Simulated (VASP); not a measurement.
Method: PBE GGA, VASP's PBE PAW potentials (set 64) (plane waves; VASP).

VASP input:

POSCAR:
```
ZrS2 monolayer
1.0
  3.6864607841   0.0000000000   0.0000000000
 -1.8432303920   3.1925687116   0.0000000000
  0.0000000000   0.0000000000  20.8859194587
S Zr
2 1
direct
  0.6666670000   0.3333330000   0.4230570000
  0.3333330000   0.6666670000   0.5769430000
  0.0000000000   0.0000000000   0.5000000000
```

File KPOINTS:
```
Automatic mesh
0
Gamma
12 12 1
0 0 0
```

### INCAR
```
ALGO = Normal
EDIFF = 1E-5
EDIFFG = -0.03
ENCUT = 400
GGA = PE
IBRION = 2
ISIF = 4
ISMEAR = 0
LASPH = T
LCHARG = F
LMAXMIX = 4
LREAL = F
LWAVE = T
NELM = 100
NELMIN = 4
NSW = 50
PREC = Normal
SIGMA = 0.05
SYSTEM = ZrS2 monolayer
```

POTCAR, in this order: S Zr_sv (PBE.64 set). Program: vasp_std.

What VASP printed:

File OUTCAR:
```
 ion  position               nearest neighbor table
   1  0.667  0.333  0.423-   3 2.67   3 2.67   3 2.67
   2  0.333  0.667  0.577-   3 2.67   3 2.67   3 2.67
   3  0.000  0.000  0.500-   1 2.67   2 2.67   1 2.67   2 2.67   1 2.67   2 2.67
  LATTYP: Found a hexagonal cell.
 ALAT       =     3.6864607841
 C/A-ratio  =     5.6655748377
 Subroutine PRICEL returns:
 Original cell was already a primitive cell.
 Subroutine GETGRP returns: Found 12 space group operations
The static configuration has the point symmetry D_3d.
The dynamic configuration has the point symmetry D_3d.
 Subroutine INISYM returns: Found 12 space group operations
 Subroutine IBZKPT returns following result:
 Found     19 irreducible k-points:

 Following reciprocal coordinates:
            Coordinates               Weight
  0.000000  0.000000  0.000000      1.000000
  0.083333  0.000000  0.000000      6.000000
  0.166667  0.000000  0.000000      6.000000
  0.250000  0.000000  0.000000      6.000000
  0.333333  0.000000  0.000000      6.000000
  0.416667  0.000000  0.000000      6.000000
  0.500000  0.000000  0.000000      3.000000
  0.083333  0.083333  0.000000      6.000000
  0.166667  0.083333  0.000000     12.000000
  0.250000  0.083333  0.000000     12.000000
  0.333333  0.083333  0.000000     12.000000
  0.416667  0.083333  0.000000     12.000000
  0.166667  0.166667  0.000000      6.000000
  0.250000  0.166667  0.000000     12.000000
  0.333333  0.166667  0.000000     12.000000
  0.416667  0.166667  0.000000      6.000000
  0.250000  0.250000  0.000000      6.000000
  0.333333  0.250000  0.000000     12.000000
  0.333333  0.333333  0.000000      2.000000
   k-points           NKPTS =     19   k-points in BZ     NKDIM =     19   number of bands    NBANDS=     16
   number of dos      NEDOS =    301   number of ions     NIONS =      3
   total plane-waves  NPLWV =  34992
...
```

### OSZICAR
```
...
DAV:   1    -0.214559285909E+02   -0.28222E+00   -0.17097E+01   608   0.307E+01    0.320E+00
DAV:   2    -0.214071346160E+02    0.48794E-01   -0.98304E-01   752   0.613E+00    0.123E+00
DAV:   3    -0.213878047180E+02    0.19330E-01   -0.36027E-02   920   0.141E+00    0.100E+00
DAV:   4    -0.213774159805E+02    0.10389E-01   -0.13685E-02   840   0.820E-01    0.283E-01
DAV:   5    -0.213757848817E+02    0.16311E-02   -0.37441E-03   784   0.439E-01    0.130E-01
DAV:   6    -0.213761782986E+02   -0.39342E-03   -0.56344E-04   776   0.139E-01    0.646E-02
DAV:   7    -0.213765429304E+02   -0.36463E-03   -0.20586E-04   648   0.757E-02    0.208E-02
DAV:   8    -0.213770939313E+02   -0.55100E-03   -0.40166E-04   712   0.859E-02    0.120E-02
DAV:   9    -0.213773701401E+02   -0.27621E-03   -0.13272E-04   792   0.438E-02    0.737E-03
DAV:  10    -0.213774637209E+02   -0.93581E-04   -0.20472E-05   696   0.191E-02    0.536E-03
DAV:  11    -0.213775055603E+02   -0.41839E-04   -0.77376E-06   648   0.104E-02    0.272E-03
DAV:  12    -0.213775099711E+02   -0.44108E-05   -0.12364E-06   528   0.421E-03
   2 F= -.21377510E+02 E0= -.21377510E+02  d E =-.203796E+00
       N       E                     dE             d eps       ncg     rms          rms(c)
DAV:   1    -0.214190731515E+02   -0.41568E-01   -0.41129E+00   608   0.152E+01    0.134E+00
DAV:   2    -0.214039890399E+02    0.15084E-01   -0.24717E-01   744   0.301E+00    0.562E-01
DAV:   3    -0.213986770666E+02    0.53120E-02   -0.10918E-02   936   0.770E-01    0.433E-01
DAV:   4    -0.213969446903E+02    0.17324E-02   -0.18602E-03   848   0.289E-01    0.193E-01
DAV:   5    -0.213962808905E+02    0.66380E-03   -0.14153E-03   824   0.266E-01    0.514E-02
DAV:   6    -0.213965553455E+02   -0.27445E-03   -0.14537E-04   704   0.699E-02    0.217E-02
DAV:   7    -0.213967516268E+02   -0.19628E-03   -0.48668E-05   728   0.339E-02    0.109E-02
DAV:   8    -0.213970934048E+02   -0.34178E-03   -0.15732E-04   752   0.492E-02    0.572E-03
DAV:   9    -0.213971898481E+02   -0.96443E-04   -0.27104E-05   728   0.195E-02    0.455E-03
DAV:  10    -0.213972266409E+02   -0.36793E-04   -0.59645E-06   624   0.941E-03    0.263E-03
DAV:  11    -0.213972421605E+02   -0.15520E-04   -0.31314E-06   616   0.584E-03    0.133E-03
DAV:  12    -0.213972429765E+02   -0.81597E-06   -0.65818E-07   512   0.289E-03
   3 F= -.21397243E+02 E0= -.21397243E+02  d E =-.223529E+00
       N       E                     dE             d eps       ncg     rms          rms(c)
DAV:   1    -0.213976709813E+02   -0.42882E-03   -0.32419E-02   608   0.136E+00    0.110E-01
DAV:   2    -0.213975301870E+02    0.14079E-03   -0.20763E-03   736   0.271E-01    0.532E-02
DAV:   3    -0.213974829643E+02    0.47223E-04   -0.10972E-04   888   0.741E-02    0.370E-02
DAV:   4    -0.213974682584E+02    0.14706E-04   -0.10842E-05   536   0.231E-02    0.211E-02
DAV:   5    -0.213974555333E+02    0.12725E-04   -0.17007E-05   624   0.278E-02    0.386E-03
DAV:   6    -0.213974572431E+02   -0.17098E-05   -0.17097E-06   304   0.915E-03
   4 F= -.21397457E+02 E0= -.21397457E+02  d E =-.223743E+00
       N       E                     dE             d eps       ncg     rms          rms(c)
DAV:   1    -0.214440530947E+02   -0.46598E-01   -0.25872E+00   608   0.114E+01    0.147E+00
DAV:   2    -0.214227145648E+02    0.21339E-01   -0.13998E-01   640   0.257E+00    0.600E-01
DAV:   3    -0.214182544163E+02    0.44601E-02   -0.88221E-03   824   0.600E-01    0.377E-01
DAV:   4    -0.214156030464E+02    0.26514E-02   -0.86044E-03   792   0.571E-01    0.110E-01
DAV:   5    -0.214153714470E+02    0.23160E-03   -0.57522E-04   808   0.147E-01    0.622E-02
DAV:   6    -0.214152047580E+02    0.16669E-03   -0.22919E-04   840   0.757E-02    0.271E-02
DAV:   7    -0.214151568311E+02    0.47927E-04   -0.52012E-05   840   0.361E-02    0.140E-02
DAV:   8    -0.214152110326E+02   -0.54201E-04   -0.52766E-05   736   0.292E-02    0.130E-02
DAV:   9    -0.214153037443E+02   -0.92712E-04   -0.18232E-05   584   0.197E-02    0.523E-03
DAV:  10    -0.214153966194E+02   -0.92875E-04   -0.14889E-05   648   0.146E-02    0.432E-03
DAV:  11    -0.214154243515E+02   -0.27732E-04   -0.80985E-07   504   0.482E-03    0.297E-03
DAV:  12    -0.214154627890E+02   -0.38438E-04   -0.19540E-06   552   0.450E-03    0.105E-03
DAV:  13    -0.214154693563E+02   -0.65673E-05   -0.32379E-07   480   0.277E-03
   5 F= -.21415469E+02 E0= -.21415469E+02  d E =-.180121E-01
       N       E                     dE             d eps       ncg     rms          rms(c)
DAV:   1    -0.216428522113E+02   -0.22739E+00   -0.19604E+01   608   0.316E+01    0.460E+00
DAV:   2    -0.214862041738E+02    0.15665E+00   -0.11390E+00   648   0.725E+00    0.175E+00
DAV:   3    -0.214542642747E+02    0.31940E-01   -0.64016E-02   824   0.165E+00    0.119E+00
DAV:   4    -0.214331290840E+02    0.21135E-01   -0.71351E-02   784   0.161E+00    0.329E-01
DAV:   5    -0.214311511757E+02    0.19779E-02   -0.44076E-03   840   0.410E-01    0.197E-01
DAV:   6    -0.214296560436E+02    0.14951E-02   -0.15655E-03   832   0.203E-01    0.837E-02
DAV:   7    -0.214286826996E+02    0.97334E-03   -0.59141E-04   936   0.108E-01    0.506E-02
DAV:   8    -0.214286298515E+02    0.52848E-04   -0.28299E-04   824   0.755E-02    0.387E-02
DAV:   9    -0.214289784510E+02   -0.34860E-03   -0.18949E-04   744   0.643E-02    0.164E-02
DAV:  10    -0.214294111302E+02   -0.43268E-03   -0.62738E-05   768   0.381E-02    0.177E-02
DAV:  11    -0.214295649755E+02   -0.15385E-03   -0.39513E-06   608   0.124E-02    0.914E-03
DAV:  12    -0.214297125061E+02   -0.14753E-03   -0.60486E-06   608   0.112E-02    0.501E-03
DAV:  13    -0.214297500495E+02   -0.37543E-04   -0.12903E-06   544   0.516E-03    0.237E-03
DAV:  14    -0.214297647431E+02   -0.14694E-04   -0.69296E-07   528   0.306E-03    0.742E-04
DAV:  15    -0.214297692725E+02   -0.45294E-05   -0.20238E-07   424   0.164E-03
   6 F= -.21429769E+02 E0= -.21429769E+02  d E =-.323120E-01
       N       E                     dE             d eps       ncg     rms          rms(c)
DAV:   1    -0.214427508096E+02   -0.12986E-01   -0.10122E+00   608   0.711E+00    0.856E-01
DAV:   2    -0.214334051669E+02    0.93456E-02   -0.54043E-02   648   0.162E+00    0.369E-01
DAV:   3    -0.214314892449E+02    0.19159E-02   -0.38618E-03   896   0.388E-01    0.227E-01
DAV:   4    -0.214306042414E+02    0.88500E-03   -0.24419E-03   808   0.314E-01    0.640E-02
DAV:   5    -0.214305853856E+02    0.18856E-04   -0.23272E-04   808   0.917E-02    0.330E-02
DAV:   6    -0.214306825145E+02   -0.97129E-04   -0.47823E-05   672   0.403E-02    0.133E-02
DAV:   7    -0.214307968669E+02   -0.11435E-03   -0.22155E-05   632   0.229E-02    0.736E-03
DAV:   8    -0.214309643853E+02   -0.16752E-03   -0.46172E-05   760   0.273E-02    0.693E-03
DAV:   9    -0.214310715167E+02   -0.10713E-03   -0.25222E-05   696   0.175E-02    0.216E-03
DAV:  10    -0.214311172458E+02   -0.45729E-04   -0.83235E-06   648   0.979E-03    0.292E-03
DAV:  11    -0.214311340377E+02   -0.16792E-04   -0.16920E-06   568   0.466E-03    0.631E-04
DAV:  12    -0.214311392784E+02   -0.52407E-05   -0.52217E-07   520   0.269E-03
   7 F= -.21431139E+02 E0= -.21431139E+02  d E =-.336820E-01
       N       E                     dE             d eps       ncg     rms          rms(c)
DAV:   1    -0.214436421669E+02   -0.12508E-01   -0.57018E-01   608   0.622E+00    0.516E-01
DAV:   2    -0.214354595973E+02    0.81826E-02   -0.38259E-02   728   0.117E+00    0.301E-01
DAV:   3    -0.214341719682E+02    0.12876E-02   -0.31016E-03   872   0.392E-01    0.153E-01
DAV:   4    -0.214335338825E+02    0.63809E-03   -0.75541E-04   856   0.192E-01    0.724E-02
DAV:   5    -0.214333685414E+02    0.16534E-03   -0.18995E-04   896   0.835E-02    0.320E-02
DAV:   6    -0.214333273688E+02    0.41173E-04   -0.25020E-05   696   0.273E-02    0.134E-02
DAV:   7    -0.214333351456E+02   -0.77768E-05   -0.32720E-05   752   0.248E-02
   8 F= -.21433335E+02 E0= -.21433335E+02  d E =-.219587E-02
```

### OUTCAR
```
------------------------ aborting loop because EDIFF is reached ----------------------------------------
  FORCE on cell =-STRESS in cart. coord.  units (eV):
  Direction    XX          YY          ZZ          XY          YZ          ZX
  --------------------------------------------------------------------------------------
  Total       -0.0440356     -0.0440356     -0.0128758     -0.0000000      0.0000000      0.0000000
  in kB       -0.2870194     -0.2870194     -0.0839233     -0.0000000      0.0000000      0.0000000
  external PRESSURE =      -0.2193207 kB  Pullay stress =       0.0000000 kB
  volume of cell :      245.81
      direct lattice vectors                 reciprocal lattice vectors
     3.684566608 -0.000000000 -0.000000000     0.271402340  0.156694213  0.000000000
    -1.842283304  3.190928300  0.000000000     0.000000000  0.313388427  0.000000000
    -0.000000000 -0.000000000 20.907399253     0.000000000 -0.000000000  0.047829957
 POSITION                                       TOTAL-FORCE (eV/Angst)
 -----------------------------------------------------------------------------------
      1.84229      1.06364      9.00381         0.000000     -0.000000      0.006575
     -0.00000      2.12729     11.90359         0.000000      0.000000     -0.006575
     -0.00000     -0.00000     10.45370        -0.000000      0.000000      0.000000
 -----------------------------------------------------------------------------------
    total drift:                                0.000000      0.000000      0.000000
  FREE ENERGIE OF THE ION-ELECTRON SYSTEM (eV)
  ---------------------------------------------------
  free  energy   TOTEN  =       -21.4333351456 eV

  energy  without entropy=      -21.4333351456  energy(sigma->0) =      -21.43333515

 reached required accuracy - stopping structural energy minimisation
```
(Selected blocks of OUTCAR.)

CONTCAR:
```
ZrS2 monolayer
   1.00000000000000
     3.6845666079076205   -0.0000000000091157   -0.0000000000000000
    -1.8422833039117299    3.1909282997817354    0.0000000000000000
    -0.0000000000000000   -0.0000000000000001   20.9073992528876715
  S               Zr
     2     1
Direct
     0.6666669999999968    0.3333330000000032    0.4306516603299000
     0.3333330000000032    0.6666669999999968    0.5693483396701000
     0.0000000000000000    0.0000000000000000    0.5000000000000000
```

The cell is a sheet with vacuum, built from ZrS2 (1T layered).
